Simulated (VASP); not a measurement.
# SrMnO3 (Pm-3m) in VASP: single point with PBEsol

Aim: the single point of SrMnO3 with PBEsol.

Program: VASP 6.6.1. These are calculated values, not measurements. Logs are shortened: lines on timing, memory, paths and dates and some standing lists are left out, and cuts for length are marked.

### Step 1. The cell of the first run

It takes space group Pm-3m (No. 221, cubic). The conventional cell has a = 3.859 Å, b = 3.859 Å, c = 3.859 Å, α = 90.00°, β = 90.00°, γ = 90.00°. Sr (site symmetry m-3m) has 12 O at 2.73 Å and 8 Mn at 3.34 Å within 3.6 Å. Mn (site symmetry m-3m) has 6 O at 1.93 Å within 2.6 Å. Within 2.6 Å of O (site symmetry 4/mmm) lie 2 Mn at 1.93 Å.

### Step 2. Single point, PBEsol, non-collinear spin, typed start, spin-orbit coupling

The input, INCAR:

```
SYSTEM = SrMnO3
PREC = Accurate
ENCUT = 520
EDIFF = 1E-6
ISMEAR = -1
SIGMA = 0.1
LREAL = .False.
LASPH = .True.
NELM = 150
ALGO = Normal
ISIF = 2
LWAVE = .False.
LCHARG = .True.
MAGMOM = 0 0 0 0 0 4.5 0 0 0 0 0 0 0 0 0
LORBIT = 11
LSORBIT = .True.
GGA_COMPAT = .False.
LORBMOM = .True.
LMAXMIX = 4
GGA = PS
LVHAR = .True.
NBANDS = 56
```

The input, KPOINTS:

```
regular mesh
0
Gamma
  6 6 6
  0 0 0
```

The input, POSCAR:

```
SrMnO3
1.0
    3.8590440000      0.0000000000      0.0000000000
    0.0000000000      3.8590440000      0.0000000000
    0.0000000000      0.0000000000      3.8590440000
Sr Mn O
1 1 3
Direct
    0.5000000000      0.5000000000      0.5000000000
    0.0000000000      0.0000000000      0.0000000000
    0.5000000000      0.0000000000      0.0000000000
    0.0000000000      0.5000000000      0.0000000000
    0.0000000000      0.0000000000      0.5000000000
```

Potentials or basis: VASP PAW PBE potentials, release 64 (Sr_sv, Mn_pv, O).

Command:

```bash
cat potpaw_PBE.64/Sr_sv/POTCAR potpaw_PBE.64/Mn_pv/POTCAR potpaw_PBE.64/O/POTCAR > POTCAR
mpirun -np 1 vasp_ncl > vasp.out
```

OUTCAR:

```text
SYSTEM = SrMnO3
   PREC = Accurate
   ENCUT = 520
   EDIFF = 1E-6
   ISMEAR = -1
   LREAL = .False.
   LASPH = .True.
   NELM = 150
   ISIF = 2
   LORBIT = 11
   LSORBIT = .True.
   GGA = PS

 ion  position               nearest neighbor table
   1  0.500  0.500  0.500-   3 2.73   4 2.73   5 2.73   3 2.73   4 2.73   3 2.73   5 2.73   3 2.73
                             4 2.73   5 2.73   4 2.73   5 2.73   2 3.34   2 3.34   2 3.34   2 3.34
   2  0.000  0.000  0.000-   3 1.93   4 1.93   5 1.93   5 1.93   4 1.93   3 1.93   1 3.34   1 3.34
                             1 3.34   1 3.34   1 3.34   1 3.34   1 3.34   1 3.34
   3  0.500  0.000  0.000-   2 1.93   2 1.93   1 2.73   1 2.73   1 2.73   1 2.73
   4  0.000  0.500  0.000-   2 1.93   2 1.93   1 2.73   1 2.73   1 2.73   1 2.73
   5  0.000  0.000  0.500-   2 1.93   2 1.93   1 2.73   1 2.73   1 2.73   1 2.73

  LATTYP: Found a simple cubic cell.
 ALAT       =     3.8590440000

  Lattice vectors:

 A1 = (   3.8590440000,   0.0000000000,   0.0000000000)
 A2 = (   0.0000000000,   3.8590440000,   0.0000000000)
 A3 = (   0.0000000000,   0.0000000000,   3.8590440000)

Analysis of symmetry for initial positions (statically):
=====================================================================
 Subroutine PRICEL returns:
 Original cell was already a primitive cell.

 Routine SETGRP: Setting up the symmetry group for a
 simple cubic supercell.

 Subroutine GETGRP returns: Found 48 space group operations
 (whereof 48 operations were pure point group operations)
 out of a pool of 48 trial point group operations.

The static configuration has the point symmetry O_h .

Analysis of symmetry for dynamics (positions and initial velocities):
=====================================================================
 Subroutine PRICEL returns:
 Original cell was already a primitive cell.

 Routine SETGRP: Setting up the symmetry group for a
 simple cubic supercell.

 Subroutine GETGRP returns: Found 48 space group operations
 (whereof 48 operations were pure point group operations)
 out of a pool of 48 trial point group operations.

The dynamic configuration has the point symmetry O_h .

Analysis of structural, dynamic, and magnetic symmetry:
=====================================================================
 Subroutine PRICEL returns:
 Original cell was already a primitive cell.

 Routine SETGRP: Setting up the symmetry group for a
 simple cubic supercell.

 Subroutine GETGRP returns: Found  8 space group operations
 (whereof  8 operations were pure point group operations)
 out of a pool of 48 trial point group operations.

[... 1543 lines left out ...]
  free  energy   TOTEN  =       -38.7531343284 eV

  energy  without entropy=      -38.6880723911  energy(sigma->0) =      -38.72060336

 orbital moment (x)

 # of ion     p       d       tot
 ----------------------------------------
  1         0.000   0.000   0.000
  2        -0.000   0.000   0.000
  3        -0.000   0.000  -0.000
  4         0.000   0.000   0.000
  5        -0.000   0.000  -0.000
 ----------------------------------------
           -0.000   0.000   0.000

 orbital moment (y)

 # of ion     p       d       tot
 ----------------------------------------
  1         0.000   0.000   0.000
  2        -0.000   0.000   0.000
  3         0.000   0.000   0.000
  4         0.000   0.000   0.000
  5        -0.000   0.000  -0.000
 ----------------------------------------
            0.000   0.000   0.000

 orbital moment (z)

 # of ion     p       d       tot
 ----------------------------------------
  1        -0.000   0.000   0.000
  2        -0.000  -0.033  -0.033
  3         0.003   0.000   0.003
  4         0.003   0.000   0.003
  5        -0.003   0.000  -0.003
 ----------------------------------------
            0.004  -0.033  -0.029

 Spin-Orbit-Coupling matrix elements

 Ion:    1  E_soc:     -0.1758822
 l=   1
     0.0000000    -0.0292932    -0.0292986
    -0.0292932     0.0000000    -0.0292932
    -0.0292986    -0.0292932     0.0000000
 l=   2
     0.0000000    -0.0000041     0.0000000    -0.0000041    -0.0000152
    -0.0000041     0.0000000    -0.0000106    -0.0000043    -0.0000035
     0.0000000    -0.0000106     0.0000000    -0.0000106     0.0000000
    -0.0000041    -0.0000043    -0.0000106     0.0000000    -0.0000035
    -0.0000152    -0.0000035     0.0000000    -0.0000035     0.0000000
 l=   3
     0.0000000     0.0000000     0.0000000     0.0000000     0.0000000     0.0000000     0.0000000
     0.0000000     0.0000000     0.0000000     0.0000000     0.0000000     0.0000000     0.0000000
     0.0000000     0.0000000     0.0000000     0.0000000     0.0000000     0.0000000     0.0000000
     0.0000000     0.0000000     0.0000000     0.0000000     0.0000000     0.0000000     0.0000000
[... 69 lines left out ...]
 l=   2
     0.0000000     0.0000000     0.0000000     0.0000000     0.0000000
     0.0000000     0.0000000     0.0000000     0.0000000     0.0000000
     0.0000000     0.0000000     0.0000000     0.0000000     0.0000000
     0.0000000     0.0000000     0.0000000     0.0000000     0.0000000
     0.0000000     0.0000000     0.0000000     0.0000000     0.0000000
 l=   3
     0.0000000     0.0000000     0.0000000     0.0000000     0.0000000     0.0000000     0.0000000
     0.0000000     0.0000000     0.0000000     0.0000000     0.0000000     0.0000000     0.0000000
     0.0000000     0.0000000     0.0000000     0.0000000     0.0000000     0.0000000     0.0000000
     0.0000000     0.0000000     0.0000000     0.0000000     0.0000000     0.0000000     0.0000000
     0.0000000     0.0000000     0.0000000     0.0000000     0.0000000     0.0000000     0.0000000
     0.0000000     0.0000000     0.0000000     0.0000000     0.0000000     0.0000000     0.0000000
     0.0000000     0.0000000     0.0000000     0.0000000     0.0000000     0.0000000     0.0000000

 total charge

# of ion       s       p       d       tot
------------------------------------------
    1        1.998   5.784   0.213   7.995
    2        0.321   6.410   4.888  11.619
    3        1.556   3.423   0.000   4.979
    4        1.556   3.423   0.000   4.979
    5        1.556   3.423   0.000   4.979
--------------------------------------------------
tot          6.989  22.462   5.100  34.551

 magnetization (x)

# of ion       s       p       d       tot
------------------------------------------
    1        0.000   0.000   0.000   0.000
    2        0.000  -0.000   0.000   0.000
    3        0.000   0.000   0.000   0.000
    4        0.000   0.000   0.000   0.000
    5        0.000   0.000   0.000   0.000
--------------------------------------------------
tot          0.000   0.000   0.000   0.000

 magnetization (y)

# of ion       s       p       d       tot
------------------------------------------
    1        0.000   0.000   0.000   0.000
    2        0.000   0.000   0.000   0.000
    3        0.000   0.000   0.000   0.000
    4        0.000   0.000   0.000   0.000
    5       -0.000   0.000   0.000   0.000
--------------------------------------------------
tot          0.000   0.000   0.000   0.000

 magnetization (z)

# of ion       s       p       d       tot
------------------------------------------
    1        0.001   0.002   0.007   0.010
    2        0.006   0.010   2.664   2.681
    3        0.002   0.061   0.000   0.063
    4        0.002   0.061   0.000   0.063
    5        0.002   0.061   0.000   0.063
--------------------------------------------------
tot          0.015   0.195   2.671   2.880
```

Wall time 10 min (1 thread of Oxide Virtual Turin-like, shared host); peak memory 0.39 GiB.

What came out:

| Item | Value |
| --- | --- |
| Free energy | -38.7531 eV |
| Pressure | -8.6 GPa |
| Net moment | 3.02 μB per cell |
| Valence electrons inside the program's atomic spheres | Sr 8.00; Mn 11.62; O 4.98 |

Moments on the atoms (μB; x, y, z):
```
Sr  0.00 0.00 0.01
Mn  0.00 0.00 2.68
O   0.00 0.00 0.06
O   0.00 0.00 0.06
O   0.00 0.00 0.06
```

Caveat: the PAW data sets were made with another functional, which shifts forces and pressure a little; a cell with one magnetic atom can't hold antiferromagnetic order, which such compounds often take.
